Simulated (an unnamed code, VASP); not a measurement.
# Cross-check of HfTeS between VASP and the unnamed code, part 2 of 2

Wanted: the spread between two codes on one cell, functional and k mesh. The cell is taken from a series of runs on this material, whose earlier steps may have relaxed, scaled, displaced or heated it; both programs get it as it stands.

VASP 6.6.1 and the unnamed code.

So far: Starting point; VASP: zone-centre phonons, PBEsol.

### Step 3. The unnamed code: zone-centre phonons, PBEsol

Level of this step: the unnamed code beside VASP: Kohn-Sham DFT, plane waves, PBEsol (unnamed code).

The unnamed code runs on its PAW soft_1 files.

The same cell, functional and mesh now go to the unnamed code, which takes its cutoff from its data sets.

File input.yaml:

```yaml
crystal:
  lattice:
    - [3.9211174856, 0.0, 0.0]
    - [-1.9605587428, 3.3957873538, 0.0]
    - [0.0, 0.0, 30.0]
  atoms:
    - { symbol: Hf, position: [0.0, 0.0, 0.339178594] }
    - { symbol: S, position: [0.3333333333, 0.6666666667, 0.3790537534] }
    - { symbol: Te, position: [0.6666666667, 0.3333333333, 0.2784343191] }
  periodic: [true, true, false]
kpoints:
  mp_grid: { grid: [15, 15, 1] }
hamiltonian:
  xc: pbesol
  pseudopotentials: { kind: paw, paw: { folder: soft_1 }, xc_functional: pbe }
scf:
  occupations: { method: fixed }
output:
  eigenvalues: true
phonons:
  method: dfpt
```

The run is started by

```
$ dft run input.yaml --threads 8 --pin off --max-ram 16384MiB --backend cpu --events-out ev --progress --plain --runs-dir out
```

Numbers of over 12 decimals in the logs are rounded to 6 here.

Output:

```text
Engine: dft, aarch64-unknown-linux-gnu
Pseudopotentials: kind: paw
Pseudopotential: Hf, paw, valence charge 26, recommended cutoff 420 eV (normal), soft_1/Hf.paw
Pseudopotential: S, paw, valence charge 6, recommended cutoff 420 eV (normal), soft_1/S.paw
Pseudopotential: Te, paw, valence charge 16, recommended cutoff 420 eV (normal), soft_1/Te.paw
Functional definition: PBEsol
  exchange = pbesol_x
  correlation = pbesol_c
Crystal: 3 atoms, lattice volume = 399.458 Å³
Basis set: ecut = 420 eV, 7913 PW (Γ), exchange–correlation on 54×54×432 points (8 copies of the dense FFT grid, shifted against one another)
Bands: 29, of which v1, the nominal top of the filled ones, is band 24 counted from 1 (23 counted from 0)
Symmetry: 6 space group operations
k-points: 64 of 225 (irreducible under 2 space group operations, time reversal used)
Non-local potential: Hf, projectors of the file, l = 0: 3, l = 1: 2, l = 2: 2, l = 3: 3
Non-local potential: S, projectors of the file, l = 0: 2, l = 1: 2, l = 2: 1
Non-local potential: Te, projectors of the file, l = 0: 2, l = 1: 2, l = 2: 2, l = 3: 1
PAW form: soft (Blöchl's): semilocal exchange-correlation on the pseudo side does not see the compensation charge
PAW frozen core: Hf, regenerated for the run's functional, and the local potential with it (the file was generated under x = pbe(κ = 0.804, μ = 0.219515), c = pbe(β = 0.066725))
PAW frozen core: S, regenerated for the run's functional, and the local potential with it (the file was generated under x = pbe(κ = 0.804, μ = 0.219515), c = pbe(β = 0.066725))
PAW frozen core: Te, regenerated for the run's functional, and the local potential with it (the file was generated under x = pbe(κ = 0.804, μ = 0.219515), c = pbe(β = 0.066725))
PAW one-centre angular grid: Hf, 590 points (default); XC on 64 Gauss nodes
PAW one-centre angular grid: S, 110 points (default); XC on 64 Gauss nodes
PAW one-centre angular grid: Te, 590 points (default); XC on 64 Gauss nodes
Initial density: superposition of atomic densities (neutral atoms: chi_scale 0, normalization atom)
Initial wavefunctions: pseudopotential atomic-orbital guess
Functional: x = pbesol(κ = 0.804, μ = 0.123457), c = pbesol(β = 0.046)
SCF iter   1: F=—  HF=-23389.317021 eV  |F-HF|=—  |Δ(HF+E_count)|=         —  Δρ=1.81e-2  dr2=2.22e0  ethr=3.10e-3  ⟨swp⟩=7.0  Hψ=8617  notcnv=0  defer=173
preconditioner: auto → Resta (q_TF=auto, 1.917 Å⁻¹)  ε∞=1.8  [insulator: Δε(μ)=0.887 eV  Ē_g=11.267 eV  n_scr=48 (ndim 8)  ℏωp=10.2 eV  f_vac=0.768  ε∞_Penn≈1.8  vacuum switching on, ρ_ref=9.2e-3 e/Å³]
SCF iter   2: F=—  HF=-23388.765135 eV  |F-HF|=—  |Δ(HF+E_count)|=   5.52e-1  Δρ=7.98e-3  dr2=4.59e-1  ethr=3.10e-3  ⟨swp⟩=5.0  Hψ=4607  notcnv=0  defer=176
SCF iter   3: F=—  HF=-23388.728602 eV  |F-HF|=—  |Δ(HF+E_count)|=   3.65e-2  Δρ=4.96e-3  dr2=3.88e-1  ethr=9.56e-4  ⟨swp⟩=4.4  Hψ=3891  notcnv=0  defer=191
SCF iter   4: F=—  HF=-23388.692525 eV  |F-HF|=—  |Δ(HF+E_count)|=   3.61e-2  Δρ=2.60e-3  dr2=9.97e-2  ethr=8.09e-4  ⟨swp⟩=4.1  Hψ=3109  notcnv=0  defer=187
SCF iter   5: F=—  HF=-23388.683761 eV  |F-HF|=—  |Δ(HF+E_count)|=   8.76e-3  Δρ=1.27e-3  dr2=4.22e-3  ethr=2.08e-4  ⟨swp⟩=3.3  Hψ=2783  notcnv=0  defer=190
SCF iter   6: F=—  HF=-23388.684856 eV  |F-HF|=—  |Δ(HF+E_count)|=   1.10e-3  Δρ=4.21e-4  dr2=5.22e-4  ethr=8.79e-6  ⟨swp⟩=3.1  Hψ=3798  notcnv=0  defer=192
SCF iter   7: F=—  HF=-23388.684989 eV  |F-HF|=—  |Δ(HF+E_count)|=   1.33e-4  Δρ=2.42e-4  dr2=1.75e-4  ethr=1.09e-6  ⟨swp⟩=3.0  Hψ=4221  notcnv=0  defer=192
SCF iter   8: F=—  HF=-23388.684861 eV  |F-HF|=—  |Δ(HF+E_count)|=   1.29e-4  Δρ=6.55e-5  dr2=2.37e-5  ethr=3.64e-7  ⟨swp⟩=2.6  Hψ=3789  notcnv=0  defer=189
SCF iter   9: F=—  HF=-23388.684861 eV  |F-HF|=—  |Δ(HF+E_count)|=   7.72e-8  Δρ=3.22e-5  dr2=3.37e-6  ethr=4.94e-8  ⟨swp⟩=3.6  Hψ=3576  notcnv=0  defer=183
SCF iter  10: F=—  HF=-23388.684946 eV  |F-HF|=—  |Δ(HF+E_count)|=   8.50e-5  Δρ=5.82e-6  dr2=1.10e-7  ethr=7.01e-9  ⟨swp⟩=3.0  Hψ=3914  notcnv=0  defer=177
SCF iter  11: F=—  HF=-23388.684946 eV  |F-HF|=—  |Δ(HF+E_count)|=  7.06e-10  Δρ=1.17e-6  dr2=6.03e-9  ethr=2.30e-10  ⟨swp⟩=3.1  Hψ=4217  notcnv=0  defer=176
SCF iter  12: F=—  HF=-23388.684946 eV  |F-HF|=—  |Δ(HF+E_count)|=   2.07e-9  Δρ=3.32e-7  dr2=5.39e-10  ethr=1.26e-11  ⟨swp⟩=3.5  Hψ=4112  notcnv=0  defer=176
SCF iter  13: F=—  HF=-23388.684946 eV  |F-HF|=—  |Δ(HF+E_count)|=  3.09e-10  Δρ=2.05e-7  dr2=1.84e-9  ethr=1.00e-12  ⟨swp⟩=28.5  Hψ=19970  notcnv=0
SCF iter  14: F=-23388.684946 eV  HF=-23388.684946 eV  |F-HF|=1.53e-10  |Δ(HF+E_count)|=  8.37e-11  Δρ=6.17e-8  dr2=7.36e-11  ethr=1.00e-12  ⟨swp⟩=8.3  Hψ=12173  notcnv=0
SCF 1 converged in 14 iterations: F = -23388.684946 eV  dr2 = 7.36e-11
  greatest PAW one-centre occupation: 0.998 electrons in one spin orbital (limit 2), on the Hf atom at site 0 (counted from 0), in its partial waves of l = 3
DFPT response loops at Γ: preconditioner auto → none (the input reference at scf.mixing.eps_inf says where Resta's filter doesn't serve); β = 0.50; Broyden in place of MSR1
SCF converged after 14 iterations
Free energy (F): -23388.684946 eV
Harris-Foulkes:  -23388.684946 eV  (|F-HF|=1.53e-10)
Internal energy: -23388.684946 eV  (E = F + TS)
E sigma→0 (E₀):  -23388.684946 eV
Fermi energy:    -4.911777 eV
--- Per-component energies (eV) ---
  E_band       = -1182.160932
  E_kinetic    = 681.638965
  E_local      = -105934.449867  (includes V_loc(G=0)·N_el)
  E_nonlocal   = 170.433167
  E_hartree    = 52402.476806
  E_xc         = -471.957991
  E_vxc        = -436.260164  (∫ρ·V_xc dr)
  E_paw        = -12762.801689  (= ΣΔE_a)
  E_vpaw       = -468.476291  (= ΣTr[D̂ρ^β])
  E_aug_tail   = 0.000176  (compensation charges beyond the density's cutoff)
  E_ewald      = 42524.287671
  E_core_change = 1.687817  (= ΣΔE_core)
  E_smearing   = -0.000000  (= −TS)
  E_closure    = 0.000000  (closes the sum)
  Σ components = -23388.684946   (vs F -23388.684946, Δ=0.00e0)
--- Band table (eV; the first three rows and the last of 64) ---
  k-point 0: bands = [... 20 lower, -8.7858, -6.5978, -4.9118, -4.9118, -4.1991, -4.1991, -3.2881, -1.6540, ... 1 higher]
  k-point 1: bands = [... 20 lower, -8.7668, -6.5149, -5.3859, -5.1356, -4.1115, -3.9586, -3.1143, -1.5611, ... 1 higher]
  k-point 2: bands = [... 20 lower, -8.7154, -6.4296, -6.1187, -5.4917, -4.1481, -3.5646, -2.8536, -1.5643, ... 1 higher]
  k-point 63: bands = [... 20 lower, -8.6646, -7.9082, -7.1078, -6.6304, -3.9551, -3.0331, -2.7337, -1.3404, ... 1 higher]
--- Phonons (Γ-DFPT): 6 representative perturbations + reference, on 64 of 225 k-points (Σ response iterations 29) ---
  k mesh reduced under 2 symmetry operations, with k and −k counted as one. Each operation leaves every solved perturbation unchanged. A smaller set is not used because it would not reduce the number of displacements times k-points to solve
  ASR residual: 1.526e-4 → 0.000e0 eV/Å²; symmetrization residual: 1.630e-5 eV/Å²
  ASR residual per site (eV/Å²): 2.88e-5 1.53e-4 1.30e-4
  Γ frequencies (cm⁻¹): 0.00 0.00 0.00 87.77 87.77 172.23 215.22 215.22 259.18
  non-analytic LO–TO correction: not included (Born effective charges unavailable; polar crystals: no LO–TO splitting at Γ)
```

Elapsed: 1.7 min, on 8 threads of Arm Neoverse V1, shared host; peak memory 2.7 GiB.

In the SCF lines HF is the Harris–Foulkes energy and dr2 the Hartree energy of the density residual, in eV; the loop may stop once dr2 is under the threshold and the program's other checks hold. Hψ counts applications of the Hamiltonian.

### Step 4. Differences

Known differences besides the potentials themselves: fixed occupations in the unnamed code, narrow Gaussian smearing in VASP; the unnamed code cuts the interaction across the vacuum, VASP repeats the sheet without a dipole correction; the data sets hold 48 valence electrons in the unnamed code (on its PAW soft_1 files) and 22 in VASP; the cutoff is 420 eV in the unnamed code and 500 eV in VASP; the unnamed code makes its cores anew for this functional, VASP keeps those of its PBE data sets. Total energies have different zeros and are not compared.

Compared:

```csv
quantity,unnamed code,VASP,difference
optical mode 1 to 2 (cm⁻¹),87.8,86.9,+0.94 %
optical mode 3 (cm⁻¹),172.2,172.1,+0.05 %
optical mode 4 to 5 (cm⁻¹),215.2,213.9,+0.64 %
optical mode 6 (cm⁻¹),259.2,259.2,-0.01 %
```

Modes are paired by rising frequency, not by their patterns, so a pair may set unlike modes beside each other; they are those without the splitting of longitudinal modes. Where the cell holds vacuum, a pressure given here is an average over it and none of the material.

### Step 5. Results

```json
{"r.m.s. difference of the optical zone-centre modes, each program's sorted by frequency (zone-centre phonons, PBEsol)": "0.92 cm⁻¹", "difference in optical mode 1 to 2 (zone-centre phonons, PBEsol)": "+0.9 %"}
```

In words: The r.m.s. difference of the optical zone-centre modes, each program's sorted by frequency is 0.92 cm⁻¹ (zone-centre phonons, PBEsol). The data sets hold unlike numbers of valence electrons (48 in the unnamed code and 22 in VASP), so part of the differences may come from the potentials. Among the rows given in per cent, the largest difference of the zone-centre phonons, PBEsol pair is in optical mode 1 to 2, +0.9 %. Such differences can come from data sets, numerical settings and the points named under the comparisons, not from the functional's error against experiment.

[Lines on the potential files, build, host, timing and source positions are cut from VASP's logs without a mark.]

[Logs are printed without paths, hosts, clocks, repeated set-up lines and the standing remarks that a program may print on its own settings, such as how far it seeks lower states.]

[Hosts, paths, dates, database ids (printed as entryN), source tags and the programs' standing remarks are cut or masked in the printed files.]

[VASP runs that did not converge can be left out without a line of their own.]
